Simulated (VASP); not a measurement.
# K2NaScF6 (P1) in VASP: a series of runs

The runs below take K2NaScF6 through single point, molecular dynamics, with PBE.

All numbers are computed with VASP 6.6.1; they aren't measurements. Logs are shortened: lines on timing, memory, paths and dates and some standing lists are left out, and cuts for length are marked.

### Step 1. The cell of the first run

The typed cell holds 10 atoms: a = 6.118 Å, b = 6.101 Å, c = 6.156 Å, α = 59.02°, β = 60.60°, γ = 58.84°.

### Step 2. Single point, PBE

INCAR reads:

```
ALGO = Normal
EDIFF = 1E-6
ENCUT = 520
GGA = PE
ISIF = 2
ISMEAR = 1
LASPH = True
LCHARG = False
LREAL = False
LWAVE = False
NBANDS = 50
NELM = 100
PREC = Accurate
SIGMA = 0.15
```

KPOINTS reads:

```
k-points
0
Gamma
  3 3 3
```

POSCAR reads:

```
K2NaScF6
1.0
    0.0217270000      4.2774400000      4.3735970000
    4.3148290000      0.0831160000      4.3122090000
    4.4019650000      4.3031890000     -0.0040210000
K Sc F Na
2 1 6 1
Direct
    0.2635163575      0.2486453026      0.2459244037
    0.7309093521      0.7713387578      0.7477948351
    0.0029176957      0.9964201697      0.9900146781
    0.7559022846      0.2357352731      0.2476326182
    0.2311914717      0.7639625442      0.2406082653
    0.2246408830      0.7737414045      0.7638248775
    0.7684149279      0.2350580856      0.7612075981
    0.2497933171      0.2340618416      0.7380955820
    0.7718879498      0.7542906167      0.2515810923
    0.5043519465      0.5010239875      0.5061696570
```

Potentials or basis: VASP PAW PBE potentials, release 64 (K_sv, Sc_sv, F, Na_pv).

Started as:

```bash
$ cat potpaw_PBE.64/K_sv/POTCAR potpaw_PBE.64/Sc_sv/POTCAR potpaw_PBE.64/F/POTCAR potpaw_PBE.64/Na_pv/POTCAR > POTCAR
$ mpirun -np 1 vasp_std > vasp.out
```

OUTCAR:

```text
EDIFF = 1E-6
   ENCUT = 520
   GGA = PE
   ISIF = 2
   ISMEAR = 1
   LASPH = True
   LREAL = False
   NELM = 100
   PREC = Accurate

 ion  position               nearest neighbor table
   1  0.264  0.249  0.246-
   2  0.731  0.771  0.748-   8 2.84
   3  0.003  0.996  0.990-   6 1.95   7 1.97   5 2.04   9 2.06   8 2.11   4 2.16
   4  0.756  0.236  0.248-   3 2.16  10 2.28
   5  0.231  0.764  0.241-   3 2.04  10 2.29
   6  0.225  0.774  0.764-   3 1.95  10 2.31
   7  0.768  0.235  0.761-   3 1.97  10 2.20
   8  0.250  0.234  0.738-   3 2.11  10 2.27   2 2.84
   9  0.772  0.754  0.252-   3 2.06  10 2.26
  10  0.504  0.501  0.506-   7 2.20   9 2.26   8 2.27   4 2.28   5 2.29   6 2.31

  LATTYP: Found a triclinic cell.
 ALAT       =    10.4435619639
 B/A-ratio  =     0.5841688475
 C/A-ratio  =     0.5929771084
 COS(alpha) =     0.0006594414
 COS(beta)  =     0.2936298341
 COS(gamma) =     0.8652787129

  Lattice vectors:

 A1 = (  -8.6079310000,   4.1112080000,  -4.2508210000)
 A2 = (  -4.3148290000,  -0.0831160000,  -4.3122090000)
 A3 = (  -4.3802380000,  -0.0257490000,   4.3776180000)

Analysis of symmetry for initial positions (statically):
=====================================================================
 Subroutine PRICEL returns:
 Original cell was already a primitive cell.

 Routine SETGRP: Setting up the symmetry group for a
 triclinic supercell.

 Subroutine GETGRP returns: Found  1 space group operations
 (whereof  1 operations were pure point group operations)
 out of a pool of  2 trial point group operations.

The static configuration has the point symmetry C_1 .

Analysis of symmetry for dynamics (positions and initial velocities):
=====================================================================
 Subroutine PRICEL returns:
 Original cell was already a primitive cell.

 Routine SETGRP: Setting up the symmetry group for a
 triclinic supercell.

 Subroutine GETGRP returns: Found  1 space group operations
 (whereof  1 operations were pure point group operations)
 out of a pool of  2 trial point group operations.

The dynamic configuration has the point symmetry C_1 .

 Subroutine INISYM returns: Found  1 space group operations
 (whereof  1 operations are pure point group operations),
 and found     1 'primitive' translations

----------------------------------------------------------------------------------------

                                     Primitive cell

  volume of cell :     160.4729

  direct lattice vectors                    reciprocal lattice vectors
     0.021727000  4.277440000  4.373597000    -0.115636865  0.118397197  0.113425068
     4.314829000  0.083116000  4.312209000     0.117388124 -0.119973571  0.116752700
     4.401965000  4.303189000 -0.004021000     0.112677580  0.117014339 -0.115001442

  length of vectors
     6.117623373  6.100803556  6.155870986     0.200636554  0.204462276  0.199032470

  position of ions in fractional coordinates (direct lattice)
     0.263516358  0.248645303  0.245924404
     0.730909352  0.771338758  0.747794835
     0.002917696  0.996420170  0.990014678
     0.755902285  0.235735273  0.247632618
     0.231191472  0.763962544  0.240608265
     0.224640883  0.773741405  0.763824877
     0.768414928  0.235058086  0.761207598
     0.249793317  0.234061842  0.738095582
     0.771887950  0.754290617  0.251581092
     0.504351947  0.501023987  0.506169657

  ion indices of the primitive-cell ions
   primitive index   ion index
                 1           1
                 2           2
                 3           3
                 4           4
                 5           5
                 6           6
                 7           7
                 8           8
                 9           9
                10          10

----------------------------------------------------------------------------------------

 KPOINTS: k-points

Automatic generation of k-mesh.
 Grid dimensions read from file:
 generate k-points for:    3    3    3

 Generating k-lattice:

  Cartesian coordinates                     Fractional coordinates (reciprocal lattice)
    -0.038545622  0.039465732  0.037808356     0.333333333  0.000000000 -0.000000000
     0.039129375 -0.039991190  0.038917567     0.000000000  0.333333333  0.000000000
     0.037559193  0.039004780 -0.038333814    -0.000000000  0.000000000  0.333333333

  Length of vectors
     0.066878851  0.068154092  0.066344157

  Shift w.r.t. Gamma in fractional coordinates (k-lattice)
     0.000000000  0.000000000  0.000000000

 Subroutine IBZKPT returns following result:
 ===========================================

 Found     14 irreducible k-points:

 Following reciprocal coordinates:
            Coordinates               Weight
  0.000000  0.000000  0.000000      1.000000
  0.333333  0.000000  0.000000      2.000000
  0.000000  0.333333 -0.000000      2.000000
  0.333333  0.333333  0.000000      2.000000
 -0.333333  0.333333 -0.000000      2.000000
 -0.000000  0.000000  0.333333      2.000000
  0.333333  0.000000  0.333333      2.000000
 -0.333333 -0.000000  0.333333      2.000000
  0.000000  0.333333  0.333333      2.000000
  0.333333  0.333333  0.333333      2.000000
 -0.333333  0.333333  0.333333      2.000000
  0.000000 -0.333333  0.333333      2.000000
  0.333333 -0.333333  0.333333      2.000000
 -0.333333 -0.333333  0.333333      2.000000
   k-points           NKPTS =     14   k-points in BZ     NKDIM =     14   number of bands    NBANDS=     50
   number of dos      NEDOS =    301   number of ions     NIONS =     10
   total plane-waves  NPLWV = 110592
   dimension x,y,z NGX =    48 NGY =   48 NGZ =   48
   dimension x,y,z NGXF=    96 NGYF=   96 NGZF=   96
   ions per type =               2   1   6   1
   NGX,Y,Z   is equivalent  to a cutoff of  13.04, 13.08, 12.96 a.u.
   NGXF,Y,Z  is equivalent  to a cutoff of  26.09, 26.16, 25.93 a.u.
 SYSTEM =  unknown system
   PREC   = accura    normal or accurate (medium, high low for compatibility)
   ISTART =      0    job   : 0-new  1-cont  2-samecut
   ICHARG =      2    charge: 1-file 2-atom 10-const
   ISPIN  =      1    spin polarized calculation?
   LNONCOLLINEAR =      F non collinear calculations
   LSORBIT =      F    spin-orbit coupling
   LASPH  =      T    aspherical Exc in radial PAW
   ENCUT  =  520.0 eV  38.22 Ry    6.18 a.u.  11.37 11.34 11.45*2*pi/ulx,y,z
   NELM   =    100;   NELMIN=  2; NELMDL= -5     # of ELM steps
   EDIFF  = 0.1E-05   stopping-criterion for ELM
   LREAL  =      F    real-space projection
[... 7 lines left out ...]
   TEBEG  =    0.0;   TEEND  =   0.0 temperature during run
   PSTRESS=    0.0 pullay stress
   NELECT =      78.0000    total number of electrons
   NUPDOWN=      -1.0000    fix difference up-down
   EMIN   =  10.00;   EMAX   =-10.00  energy-range for DOS
   EFERMI =   0.00;   METHOD = LEGACY
   ISMEAR =     1;   SIGMA  =   0.15  broadening in eV -4-tet -1-fermi 0-gaus
   EFERMI_NEDOS =   21; number of points for ismear=-14 and -15
   IALGO  =     38    algorithm
   IMIX   =      4    mixing-type and parameters
     AMIX     =   0.40;   BMIX     =  1.00
     AMIX_MAG =   1.60;   BMIX_MAG =  1.00
  volume/ion in A,a.u.               =      16.05       108.29
  Fermi-wavevector in a.u.,A,eV,Ry     =   1.287180  2.432417 22.542556  1.656831
  Thomas-Fermi vector in A             =   2.419209
   LORBIT       =      0    0 simple, 1 ext, 2 COOP (PROOUT), +10 PAW based schemes
   GGA     = PE    functional components
   LHFCALC =     F    Hartree Fock is set to
   AEXX    =    0.0000 exact exchange contribution
   IVDW    =     0    specifies the selected vdW correction
   LEPSILON=     F    determine dielectric tensor
   LRPA    =     F    only Hartree local field effects (RPA)
 non-spin polarized calculation
 Methfessel and Paxton  Order N= 1 SIGMA  =   0.15
  energy-cutoff  :      520.00
  volume of cell :      160.47
 maximum number of plane-waves:      4339
 NGX is ok and might be reduce to    48
   NGX = 23   NGY = 23   NGZ = 23

 number of electron      78.0000000 magnetization

 Free energy of the ion-electron system (eV)
  ---------------------------------------------------
  ext. energy  EPLUGINS =         0.00000000
  ---------------------------------------------------
  free energy    TOTEN  =       -53.42241804 eV

  energy without entropy =      -53.43943831  energy(sigma->0) =      -53.42809146

 E-fermi :  -2.4203     XC(G=0):  -8.7287

 val. band max:       -2.4778688665   @ k =   0.0000   0.0000   0.0000
 cond. band min:       3.9648826167   @ k =   0.0000   0.0000   0.0000
 fundamental gap:      6.4427514832
 Fermi energy:        -2.4202762127

 k-point     1 :       0.0000    0.0000    0.0000
  band No.  band energies     occupation
      1     -48.6180      2.00000
      2     -28.8838      2.00000
      3     -28.8571      2.00000
      4     -27.5464      2.00000
      5     -27.5178      2.00000
      6     -27.3963      2.00000
[... 42 lines left out ...]
     49       7.5116      0.00000
     50       7.5806      0.00000

 k-point     2 :       0.3333    0.0000    0.0000
  band No.  band energies     occupation
      1     -48.6180      2.00000
      2     -28.8815      2.00000
      3     -28.8589      2.00000
      4     -27.5458      2.00000
      5     -27.5175      2.00000
      6     -27.3960      2.00000
[... 42 lines left out ...]
     49       8.0701      0.00000
     50       8.1593      0.00000

 k-point     3 :       0.0000    0.3333   -0.0000
  band No.  band energies     occupation
      1     -48.6180      2.00000
      2     -28.8811      2.00000
      3     -28.8588      2.00000
      4     -27.5461      2.00000
      5     -27.5176      2.00000
      6     -27.3963      2.00000
[... 42 lines left out ...]
     49       8.0783      0.00000
     50       8.1251      0.00000

 k-point     4 :       0.3333    0.3333    0.0000
  band No.  band energies     occupation
      1     -48.6180      2.00000
      2     -28.8814      2.00000
      3     -28.8586      2.00000
      4     -27.5466      2.00000
      5     -27.5182      2.00000
      6     -27.3953      2.00000
[... 469 lines left out ...]
 k-point    13 :       0.3333   -0.3333    0.3333
  band No.  band energies     occupation
      1     -48.6180      2.00000
      2     -28.8799      2.00000
      3     -28.8597      2.00000
      4     -27.5458      2.00000
      5     -27.5179      2.00000
      6     -27.3963      2.00000
[... 42 lines left out ...]
     49       8.1531      0.00000
     50       8.2994      0.00000

 k-point    14 :      -0.3333   -0.3333    0.3333
  band No.  band energies     occupation
      1     -48.6180      2.00000
      2     -28.8800      2.00000
      3     -28.8599      2.00000
      4     -27.5461      2.00000
      5     -27.5179      2.00000
      6     -27.3957      2.00000
[... 42 lines left out ...]
     49       8.0804      0.00000
     50       8.3874      0.00000

------------------------ aborting loop because EDIFF is reached ----------------------------------------

  FORCE on cell =-STRESS in cart. coord.  units (eV):
  Direction    XX          YY          ZZ          XY          YZ          ZX
  --------------------------------------------------------------------------------------
  -------------------------------------------------------------------------------------
  Total       -0.4915867      1.1891571     -1.7834045     -0.9274750      0.1951616      0.6762096
  in kB       -4.9080500     11.8726615    -17.8056861     -9.2600017      1.9485121      6.7513430
  external PRESSURE =      -3.6136915 kB  Pullay stress =       0.0000000 kB

 VOLUME and BASIS-vectors are now :
 -----------------------------------------------------------------------------
  energy-cutoff  :      520.00
  volume of cell :      160.47
      direct lattice vectors                 reciprocal lattice vectors
     0.021727000  4.277440000  4.373597000    -0.115636865  0.118397197  0.113425068
     4.314829000  0.083116000  4.312209000     0.117388124 -0.119973571  0.116752700
     4.401965000  4.303189000 -0.004021000     0.112677580  0.117014339 -0.115001442

 POSITION                                       TOTAL-FORCE (eV/Angst)
 -----------------------------------------------------------------------------------
      2.16114      2.20610      2.22374         0.099801      0.014569     -0.072784
      6.63584      6.40843      6.51987        -0.148118      0.031764      0.075840
      8.65746      4.35552      4.30555         1.470066      0.814536      0.246286
      2.12365      4.31853      4.32156        -0.766509     -0.164012      0.186225
      4.36054      2.08779      4.30454        -0.128051     -0.104993      0.226112
      6.70577      4.31208      4.31595        -0.714591      0.155582     -0.115486
      4.38174      6.58201      4.37130         0.200018     -0.364892     -0.152246
      4.26443      4.26409      2.09885         0.202479      0.124745     -0.667718
      4.37886      4.44700      6.62757        -0.091140     -0.227560      0.319567
      4.40093      4.37712      4.36432        -0.123955     -0.279740     -0.045795
 -----------------------------------------------------------------------------------
    total drift:                                0.000095      0.000865     -0.000105

  FREE ENERGIE OF THE ION-ELECTRON SYSTEM (eV)
  ---------------------------------------------------
  free  energy   TOTEN  =       -53.4224180373 eV

  energy  without entropy=      -53.4394383099  energy(sigma->0) =      -53.42809146
```

It took 1.8 min on 1 thread of AMD EPYC 9R45 (Zen 5), shared host; peak memory 0.34 GiB.

Results:

* Free energy: -53.4224 eV
* Pressure: -0.4 GPa
* Largest force: 1.699 eV/Å
* Band gap on the k mesh: 6.44 eV

Forces in eV/Å, atoms in the order of the input:
```
K    0.100  0.015 -0.073
K   -0.148  0.032  0.076
Sc   1.470  0.815  0.246
F   -0.767 -0.164  0.186
F   -0.128 -0.105  0.226
F   -0.715  0.156 -0.115
F    0.200 -0.365 -0.152
F    0.202  0.125 -0.668
F   -0.091 -0.228  0.320
Na  -0.124 -0.280 -0.046
```

Stress tensor (GPa, compression positive):
```
-0.49 -0.93  0.68
-0.93  1.19  0.19
 0.68  0.19 -1.78
```

Caveat: the k points lie up to 0.43 Å⁻¹ apart; forces of over 1 eV/Å act on the atoms, so gaps and moduli don't describe the material at rest. A k mesh can miss the band edges.

(Continued in part 2 of 3.)
